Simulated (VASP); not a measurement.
Computed with vdW-DF2, VASP's PBE PAW potentials (set 64) (plane waves; VASP).

The input files of a VASP run:

INCAR:
```
LREAL=F   # projection in real space or not
LMAXMIX=4   # l cut-off of mixed one-centre charges
NELM=100   # most electronic steps
ISMEAR=-5
ISIF=2   # forces and stress, cell fixed
LWAVE=F
ZAB_VDW=-1.8867
AGGAC=0.0
EDIFF=1E-7   # SCF stop (eV)
ALGO=Normal
GGA=ML
LCHARG=T
LUSE_VDW=T
PREC=Accurate
LORBIT=11   # lm-projected
NEDOS=601   # DOS grid
SYSTEM=Sr
ENCUT=520
LASPH=T
```

KPOINTS:
```
Automatic mesh
0
Gamma
9 9 9
0 0 0
```

**POSCAR**
```
Sr
1
    0.0000000000     3.0017374551     3.0017374551
    3.0017374551    -0.0000000000     3.0017374551
    3.0017374551     3.0017374551     0.0000000000
Sr
1
Direct
  0.0000000000   1.0000000000   1.0000000000
```

POTCAR, in this order: Sr_sv (PBE.64 set). Program: vasp_std.

Output of the run:

OSZICAR:
```
       N       E                     dE             d eps       ncg     rms          rms(c)
DAV:   1     0.396042184487E+02    0.39604E+02   -0.50720E+03   630   0.967E+02
DAV:   2     0.234837639689E+01   -0.37256E+02   -0.36993E+02   750   0.165E+02
DAV:   3     0.893410534049E+00   -0.14550E+01   -0.14493E+01   873   0.271E+01
DAV:   4     0.846885754558E+00   -0.46525E-01   -0.46511E-01  1000   0.433E+00
DAV:   5     0.846407884999E+00   -0.47787E-03   -0.47768E-03   933   0.318E-01    0.103E+01
DAV:   6     0.845072192291E+00   -0.13357E-02   -0.65606E-03   730   0.726E-01    0.613E+00
DAV:   7     0.843716339825E+00   -0.13559E-02   -0.13509E-02   670   0.104E+00    0.693E-02
DAV:   8     0.843266075127E+00   -0.45026E-03   -0.12172E-03   996   0.284E-01    0.662E-02
DAV:   9     0.843170820819E+00   -0.95254E-04   -0.10151E-04   719   0.759E-02    0.265E-02
DAV:  10     0.843161153481E+00   -0.96673E-05   -0.32322E-05   741   0.485E-02    0.361E-03
DAV:  11     0.843161643082E+00    0.48960E-06   -0.90154E-07  1153   0.704E-03    0.252E-03
DAV:  12     0.843162719994E+00    0.10769E-05   -0.10263E-06   785   0.722E-03    0.223E-03
DAV:  13     0.843162680484E+00   -0.39510E-07   -0.53430E-08   465   0.218E-03
   1 F= 0.84316268E+00 E0= 0.84316268E+00  d E =0.000000E+00
```

**OUTCAR**
```
------------------------ aborting loop because EDIFF is reached ----------------------------------------
  FORCE on cell =-STRESS in cart. coord.  units (eV):
  Direction    XX          YY          ZZ          XY          YZ          ZX
  --------------------------------------------------------------------------------------
  Total        0.0210636      0.0210636      0.0210636      0.0000000     -0.0000000      0.0000000
  in kB        0.6238724      0.6238724      0.6238724      0.0000000     -0.0000000      0.0000000
  external PRESSURE =       0.6238724 kB  Pullay stress =       0.0000000 kB
  volume of cell :       54.09
      direct lattice vectors                 reciprocal lattice vectors
     0.000000000  3.001737455  3.001737455    -0.166570197  0.166570197  0.166570197
     3.001737455  0.000000000  3.001737455     0.166570197 -0.166570197  0.166570197
     3.001737455  3.001737455  0.000000000     0.166570197  0.166570197 -0.166570197
 POSITION                                       TOTAL-FORCE (eV/Angst)
 -----------------------------------------------------------------------------------
      0.00000      0.00000      0.00000        -0.000000     -0.000000     -0.000000
 -----------------------------------------------------------------------------------
    total drift:                                0.000000      0.000000     -0.000000
  FREE ENERGIE OF THE ION-ELECTRON SYSTEM (eV)
  ---------------------------------------------------
  free  energy   TOTEN  =         0.8431626805 eV

  energy  without entropy=        0.8431626805  energy(sigma->0) =        0.84316268

 total charge

# of ion       s       p       d       tot
------------------------------------------
    1        2.074   5.720   0.150   7.944
```
(Selected blocks of OUTCAR.)

The compound is Sr in the fcc structure. It was relaxed first.
